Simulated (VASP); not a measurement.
# MgAs2C (P1) in VASP: further runs, part 2 of 2

VASP 6.6.1. The steps go on from the part before.

### Step 3. Single point, PBE

Input file INCAR:

```
  PREC = Accurate
  ENCUT = 520
  EDIFF = 1E-6
  ISMEAR = -1
  SIGMA = 0.069
  LREAL = Auto
  LASPH = T
  NELM = 60
  ALGO = Normal
  ISIF = 2
  LWAVE = F
  LCHARG = T
  GGA = PE
  LELF = T
  LVHAR = T
  NBANDS = 46
```

Input file KPOINTS:

```
Automatic mesh
0
Gamma
  2 2 2
```

Input file POSCAR:

```
MgAs2C
1.0
    6.1029189738      0.0000000000      0.0000000000
    0.0000000000      6.1029189738      0.0000000000
    0.0000000000      0.0000000000      7.8321635374
Mg As C
4 8 4
Direct
   -0.0200019041      0.0161173695     -0.0188710309
    0.0233707838      0.5159560554      0.0037058726
    0.4983497263     -0.0189900932     -0.0036297761
    0.5115334176      0.4931869509     -0.0069118833
   -0.0095233118      0.2560364977      0.3485358786
    0.2607381823     -0.0099503205      0.6658249633
   -0.0084284258      0.7615072427      0.3333602507
    0.2357353926      0.4927306118      0.6561617330
    0.5189741194      0.2358612340      0.3434904017
    0.7354475816      0.0069527385      0.6583685307
    0.5034217254      0.7644971234      0.3422916270
    0.7571822631      0.4942513595      0.6598813949
    0.2551483981      0.2258044070      0.4919142688
    0.2609744627      0.7415916907      0.5038307718
    0.7531358387      0.2547474424      0.5050622323
    0.7441748808      0.7534012855      0.5018411555
```

Potentials or basis: VASP PAW PBE potentials, release 64 (Mg, As, C).

Launch:

```bash
$ cat potpaw_PBE.64/Mg/POTCAR potpaw_PBE.64/As/POTCAR potpaw_PBE.64/C/POTCAR > POTCAR
$ mpirun -np 1 vasp_std > vasp.out
```

OUTCAR:

```text
PREC = Accurate
   ENCUT = 520
   EDIFF = 1E-6
   ISMEAR = -1
   LREAL = Auto
   LASPH = T
   NELM = 60
   ISIF = 2
   GGA = PE

 ion  position               nearest neighbor table
   1  0.980  0.016  0.981-  10 2.94   3 2.95   6 3.01   2 3.07   2 3.07   7 3.17   3 3.17   5 3.23

   2  0.023  0.516  0.004-   4 2.98   7 2.99   8 3.02   1 3.07   1 3.07   4 3.13   5 3.14  12 3.15

   3  0.498  0.981  0.996-   1 2.95   6 2.97   4 2.98  11 3.01  10 3.02   4 3.13   9 3.13   1 3.17

   4  0.512  0.493  0.993-   3 2.98   2 2.98  12 3.01   3 3.13   2 3.13   8 3.13   9 3.16  11 3.20

   5  0.990  0.256  0.349-  15 1.90  13 1.98   9 2.88   2 3.14   1 3.23
   6  0.261  0.990  0.666-  14 1.98  13 1.98  10 2.90   3 2.97   1 3.01
   7  0.992  0.762  0.333-  16 2.01  14 2.12   2 2.99   1 3.17
   8  0.236  0.493  0.656-  14 1.94  13 2.08  12 2.92   2 3.02   4 3.13
   9  0.519  0.236  0.343-  15 1.91  13 1.99  11 2.88   5 2.88   3 3.13   4 3.16
  10  0.735  0.007  0.658-  15 1.93  16 1.97   6 2.90   1 2.94   3 3.02
  11  0.503  0.764  0.342-  16 1.93  14 1.95   9 2.88   3 3.01   4 3.20
  12  0.757  0.494  0.660-  15 1.90  16 2.01   8 2.92   4 3.01   2 3.15
  13  0.255  0.226  0.492-   5 1.98   6 1.98   9 1.99   8 2.08
  14  0.261  0.742  0.504-   8 1.94  11 1.95   6 1.98   7 2.12
[... 209 lines left out ...]
      3      -9.7176      2.00000
      4      -8.0606      2.00000
      5      -7.5868      2.00000
      6      -7.3507      2.00000
[... 365 lines left out ...]
     43       8.6779      0.00000
     44       8.8389      0.00000
 [bands above 44 left out]

------------------------ aborting loop because EDIFF is reached ----------------------------------------

  FORCE on cell =-STRESS in cart. coord.  units (eV):
  Direction    XX          YY          ZZ          XY          YZ          ZX
  --------------------------------------------------------------------------------------
  -------------------------------------------------------------------------------------
  Total        8.3813704      7.4697706      1.4895199      0.5822874      0.5297556     -0.0486050
  in kB       46.0329347     41.0261623      8.1808785      3.1980926      2.9095727     -0.2669527
  external PRESSURE =      31.7466585 kB  Pullay stress =       0.0000000 kB

 VOLUME and BASIS-vectors are now :
 -----------------------------------------------------------------------------
  energy-cutoff  :      520.00
  volume of cell :      291.71
      direct lattice vectors                 reciprocal lattice vectors
     6.102918974  0.000000000  0.000000000     0.163856018  0.000000000  0.000000000
     0.000000000  6.102918974  0.000000000     0.000000000  0.163856018  0.000000000
     0.000000000  0.000000000  7.832163537     0.000000000  0.000000000  0.127678641

 POSITION                                       TOTAL-FORCE (eV/Angst)
 -----------------------------------------------------------------------------------
      5.98085      0.09836      7.68436         0.223703      0.063960     -0.042719
      0.14263      3.14884      0.02903        -0.081344      0.031554      0.127813
      3.04139      5.98702      7.80373        -0.314063      0.064520      0.040317
      3.12185      3.00988      7.77803         0.142966     -0.181899     -0.065760
      6.04480      1.56257      2.72979         1.515188     -0.497996     -1.551225
      1.59126      6.04219      5.21485        -0.094309     -0.034269     -0.134179
[... 8 lines left out ...]
      4.59633      1.55470      3.95573        -0.223782     -0.626690      0.308911
      4.54164      4.59795      3.93050         0.838361     -0.234039      0.060390
 -----------------------------------------------------------------------------------
    total drift:                                0.000409     -0.005391     -0.017554

  FREE ENERGIE OF THE ION-ELECTRON SYSTEM (eV)
  ---------------------------------------------------
  free  energy   TOTEN  =       -71.1128707711 eV

  energy  without entropy=      -70.9956754277  energy(sigma->0) =      -71.05427310
```

OSZICAR:

```text
N       E                     dE             d eps       ncg     rms          rms(c)
DAV:   1     0.261590426886E+03    0.26159E+03   -0.25133E+04   736   0.116E+03
DAV:   2    -0.442954171913E+02   -0.30589E+03   -0.28809E+03   936   0.188E+02
DAV:   3    -0.755515114157E+02   -0.31256E+02   -0.30417E+02   896   0.605E+01
DAV:   4    -0.766449024496E+02   -0.10934E+01   -0.10837E+01   968   0.117E+01
DAV:   5    -0.766798451764E+02   -0.34943E-01   -0.34911E-01   930   0.195E+00    0.155E+01
DAV:   6    -0.707324167046E+02    0.59474E+01   -0.22793E+01   908   0.184E+01    0.682E+00
DAV:   7    -0.712230293184E+02   -0.49061E+00   -0.69638E+00   850   0.900E+00    0.399E+00
DAV:   8    -0.711199307453E+02    0.10310E+00   -0.54445E-01   908   0.275E+00    0.193E+00
DAV:   9    -0.711170266150E+02    0.29041E-02   -0.11482E-01   888   0.135E+00    0.477E-01
DAV:  10    -0.711128962981E+02    0.41303E-02   -0.10915E-02   938   0.404E-01    0.199E-01
DAV:  11    -0.711128286292E+02    0.67669E-04   -0.56616E-03   904   0.249E-01    0.758E-02
DAV:  12    -0.711128535027E+02   -0.24874E-04   -0.26313E-04  1016   0.702E-02    0.340E-02
DAV:  13    -0.711128717005E+02   -0.18198E-04   -0.71292E-05   872   0.346E-02    0.149E-02
DAV:  14    -0.711128707571E+02    0.94335E-06   -0.11953E-05   976   0.132E-02    0.738E-03
DAV:  15    -0.711128707711E+02   -0.13953E-07   -0.28665E-06   664   0.667E-03
   1 F= -.71112871E+02 E0= -.71054273E+02  d E =-.117195E+00
```

stdout:

```text
POSCAR found type information on POSCAR MgAsC
 POSCAR found :  3 types and      16 ions
 scaLAPACK will be used
 LDA part: xc-table for (Slater+PW92), standard interpolation
 POSCAR, INCAR and KPOINTS ok, starting setup
 FFT: planning ... GRIDC
 FFT: planning ... GRID_SOFT
 FFT: planning ... GRID
 WAVECAR not read
 entering main loop
```

Run time: 81 s. Hardware: 1 thread of Intel Xeon 6975P-C (Granite Rapids), shared host; peak memory 0.37 GiB.

What came out:

| Property | Result |
| --- | --- |
| Free energy | -71.1129 eV |
| Pressure | 3.2 GPa |
| Largest force | 2.225 eV/Å |
| Band gap on the k mesh | zero (bands 32 and 33 overlap by 1.14 eV) |

Forces on the atoms (eV/Å):
```
Mg   0.224  0.064 -0.043
Mg  -0.081  0.032  0.128
Mg  -0.314  0.065  0.040
Mg   0.143 -0.182 -0.066
As   1.515 -0.498 -1.551
As  -0.094 -0.034 -0.134
As   0.809  0.173  0.526
As   0.343 -0.688 -0.072
As  -1.511  0.036 -1.148
As   0.166 -0.810  1.236
As  -0.434 -0.277 -0.654
As  -0.150  1.492  1.125
C   -0.049  1.086  0.686
C   -1.181  0.403 -0.443
C   -0.224 -0.627  0.309
C    0.838 -0.234  0.060
```

Stress tensor (GPa, compression positive):
```
 4.60  0.32 -0.03
 0.32  4.10  0.29
-0.03  0.29  0.82
```

Caveat: the k points lie up to 0.51 Å⁻¹ apart, too coarse for converged energies and pressures of a metal; forces of over 1 eV/Å act on the atoms, so gaps and moduli don't describe the material at rest.

### Step 4. Single point, PBE

Input file INCAR:

```
PREC = Accurate
ENCUT = 520
EDIFF = 1E-6
ISMEAR = -1
SIGMA = 0.069
LREAL = Auto
LASPH = T
NELM = 80
ALGO = Normal
ISIF = 2
LWAVE = F
LCHARG = F
GGA = PE
NBANDS = 46
```

Input file KPOINTS:

```
regular mesh
0
Gamma
  2 2 2
```

Input file POSCAR:

```
MgAs2C
1.0
    6.1029189738      0.0000000000      0.0000000000
    0.0000000000      6.1029189738      0.0000000000
    0.0000000000      0.0000000000      7.8321635374
Mg As C
4 8 4
Direct
   -0.0339570296      0.0341813484     -0.0386345355
    0.0446932036      0.5328047143      0.0100193260
    0.4882842149     -0.0363516214     -0.0064753500
    0.5269083555      0.4813542524     -0.0152490432
   -0.0073438629      0.2574692548      0.3507730638
    0.2704101115     -0.0195860375      0.6678809725
   -0.0103552088      0.7746252277      0.3321899482
    0.2244873324      0.4822924919      0.6495490008
    0.5253140364      0.2222010493      0.3429431711
    0.7225014815      0.0053610412      0.6626741098
    0.5032744189      0.7765374275      0.3436750251
    0.7631759524      0.4993705493      0.6636795791
    0.2581749826      0.2426624057      0.5039546201
    0.2264942409      0.7489153993      0.4939596807
    0.7516852214      0.2448738065      0.5138389898
    0.7644206027      0.7500741890      0.5067455475
```

Launch:

```bash
$ cat potpaw_PBE.64/Mg/POTCAR potpaw_PBE.64/As/POTCAR potpaw_PBE.64/C/POTCAR > POTCAR
$ mpirun -np 1 vasp_std > vasp.out
```

Run time: 79 s. Hardware: 1 thread of Intel Xeon 6975P-C (Granite Rapids), shared host; peak memory 0.37 GiB.

Results (log left out):

```yaml
Free_energy: -70.9320 eV
Pressure: 3.7 GPa
Largest_force: 2.153 eV/Å
Band_gap_on_the_k_mesh: zero (bands 32 and 33 overlap by 0.91 eV)
```

Forces in eV/Å, atoms in the order of the input:
```
Mg   0.315  0.143  0.017
Mg  -0.055  0.046  0.150
Mg  -0.400  0.040  0.102
Mg   0.174 -0.288 -0.084
As   1.083 -0.821 -0.934
As  -0.587  0.655 -0.158
As   0.139  0.348 -0.546
As   0.327  1.820  1.050
As  -1.652  0.278 -0.698
As   0.528 -1.355  1.588
As  -0.399 -0.456 -0.026
As  -0.093  0.414  0.773
C    0.038 -1.579 -0.921
C    1.781 -0.329  0.384
C    0.377  0.740 -0.477
C   -1.574  0.346 -0.218
```

Stress tensor (GPa, compression positive):
```
4.25 0.25 0.80
0.25 3.93 1.40
0.80 1.40 2.95
```

Levels at points of the mesh, in eV from the Fermi level:
| k point | band 30 | band 31 | band 32 | band 33 | band 34 | band 35 |
| --- | --- | --- | --- | --- | --- | --- |
| (0.00, 0.00, 0.00) | -0.07 | 0.21 | 0.82 | 0.88 | 1.17 | 1.29 |
| (0.50, 0.00, 0.00) | -1.41 | -0.38 | -0.26 | 0.08 | 0.21 | 1.37 |
| (0.00, 0.50, 0.00) | -1.14 | -0.55 | -0.01 | 0.29 | 0.38 | 1.33 |
| (0.50, 0.50, 0.00) | -1.03 | -0.89 | -0.61 | -0.06 | 0.04 | 0.10 |
| (0.00, 0.00, 0.50) | -1.11 | -0.46 | -0.38 | -0.09 | 0.73 | 1.46 |
| (0.50, 0.00, 0.50) | -0.49 | -0.38 | -0.22 | -0.01 | 0.06 | 0.70 |
| (0.00, 0.50, 0.50) | -0.25 | -0.23 | 0.03 | 0.07 | 0.25 | 0.57 |
| (0.50, 0.50, 0.50) | -1.11 | -0.97 | -0.88 | 0.32 | 0.57 | 0.66 |

Caveat: the k points lie up to 0.51 Å⁻¹ apart, too coarse for converged energies and pressures of a metal; forces of over 1 eV/Å act on the atoms, so gaps and moduli don't describe the material at rest.

### Step 5. Single point, PBE

Input file INCAR:

```
SYSTEM = MgAs2C
PREC = Accurate ; ENCUT = 520
EDIFF = 1E-6 ; ISMEAR = -1
SIGMA = 0.069 ; LREAL = Auto
LASPH = .True. ; NELM = 80
ALGO = Normal ; ISIF = 2
LWAVE = .False. ; LCHARG = .False.
GGA = PE ; NBANDS = 46
```

Input file KPOINTS:

```
regular mesh
0
Gamma
  2 2 2
  0 0 0
```

Input file POSCAR:

```
MgAs2C
1.0
    6.1029189738      0.0000000000      0.0000000000
    0.0000000000      6.1029189738      0.0000000000
    0.0000000000      0.0000000000      7.8321635374
Mg As C
4 8 4
Direct
   -0.0388559968      0.0526949483     -0.0550510722
    0.0617615934      0.5482106209      0.0180522278
    0.4709121999     -0.0504686366     -0.0070250065
    0.5437699590      0.4649394842     -0.0237903613
    0.0024380137      0.2526343552      0.3476008879
    0.2746634860     -0.0237510936      0.6683263156
   -0.0098860890      0.7881485926      0.3303907008
    0.2178401853      0.4821828723      0.6474343872
    0.5194052246      0.2123862377      0.3389338064
    0.7151166546     -0.0044172305      0.6740505321
    0.5003066587      0.7835635735      0.3443906638
    0.7675256742      0.5077054133      0.6703998167
    0.2602148262      0.2180225570      0.4974975282
    0.2486811649      0.7452560028      0.4915540874
    0.7602817635      0.2574672885      0.5094290972
    0.7332963159      0.7577904966      0.5044646963
```

Launch:

```bash
$ cat potpaw_PBE.64/Mg/POTCAR potpaw_PBE.64/As/POTCAR potpaw_PBE.64/C/POTCAR > POTCAR
$ mpirun -np 1 vasp_std > vasp.out
```

Wall time 75 s (1 thread of Intel Xeon 6975P-C (Granite Rapids), shared host); peak memory 0.37 GiB.

The run converged. Its results:

- Free energy: -71.1971 eV
- Pressure: 2.9 GPa
- Largest force: 1.653 eV/Å
- Band gap on the k mesh: zero (bands 32 and 33 overlap by 0.89 eV)

Forces on the atoms (eV/Å):
```
Mg   0.348  0.130  0.344
Mg   0.010  0.034  0.127
Mg  -0.255 -0.061  0.209
Mg   0.025 -0.274 -0.036
As   0.321 -1.054 -0.587
As  -0.776  0.347  0.013
As  -0.049  0.245  0.545
As   0.883  0.240  0.169
As  -0.408  0.569  0.065
As   0.554  0.776 -0.330
As  -0.299 -0.611 -1.392
As  -0.279  0.144 -0.582
C    0.036  0.870  0.264
C   -0.972 -0.225  0.428
C   -0.732 -0.958  0.357
C    1.593 -0.172  0.407
```

Stress tensor (GPa, compression positive):
```
 4.41 -0.07  1.08
-0.07  2.57  1.71
 1.08  1.71  1.63
```

Levels at points of the mesh, in eV from the Fermi level:
| k point | band 30 | band 31 | band 32 | band 33 | band 34 | band 35 |
| --- | --- | --- | --- | --- | --- | --- |
| (0.00, 0.00, 0.00) | -0.12 | 0.21 | 0.63 | 0.76 | 0.97 | 1.19 |
| (0.50, 0.00, 0.00) | -1.59 | -0.31 | -0.22 | 0.04 | 0.07 | 1.19 |
| (0.00, 0.50, 0.00) | -1.51 | -0.39 | 0.07 | 0.34 | 0.35 | 1.23 |
| (0.50, 0.50, 0.00) | -1.16 | -1.01 | -0.84 | 0.00 | 0.13 | 0.21 |
| (0.00, 0.00, 0.50) | -1.11 | -0.62 | -0.27 | -0.15 | 0.77 | 1.24 |
| (0.50, 0.00, 0.50) | -0.53 | -0.47 | -0.32 | -0.25 | 0.07 | 0.67 |
| (0.00, 0.50, 0.50) | -0.33 | -0.21 | 0.03 | 0.13 | 0.28 | 0.54 |
| (0.50, 0.50, 0.50) | -1.02 | -1.01 | -0.88 | 0.25 | 0.43 | 0.63 |

Caveat: the k points lie up to 0.51 Å⁻¹ apart, too coarse for converged energies and pressures of a metal; forces of over 1 eV/Å act on the atoms, so gaps and moduli don't describe the material at rest.

### Step 6. Overview

```tsv
cell	smearing	gap on the mesh (eV)	pressure (GPa)	largest force (eV/Å)
as given, atomic positions A	fermi-dirac 0.19 eV	none	6.7	4.26
as given, atomic positions B	fermi-dirac 0.069 eV	none	3.2	2.22
as given, atomic positions C	fermi-dirac 0.069 eV	none	3.7	2.15
as given, atomic positions D	fermi-dirac 0.069 eV	none	2.9	1.65
```

Alike in all rows: task single point; level PBE; potentials or basis VASP PAW PBE potentials, release 64 (Mg, As, C); no spin polarisation; k mesh 2 × 2 × 2; cutoff (eV) 520.

Caveats: all runs use coarse meshes; forces of over 1 eV/Å act on the atoms, so gaps and moduli don't describe the material at rest; the atoms stand as in a frame of molecular dynamics (at least some runs).

Absolute energies hang on the potentials; compare differences alone.
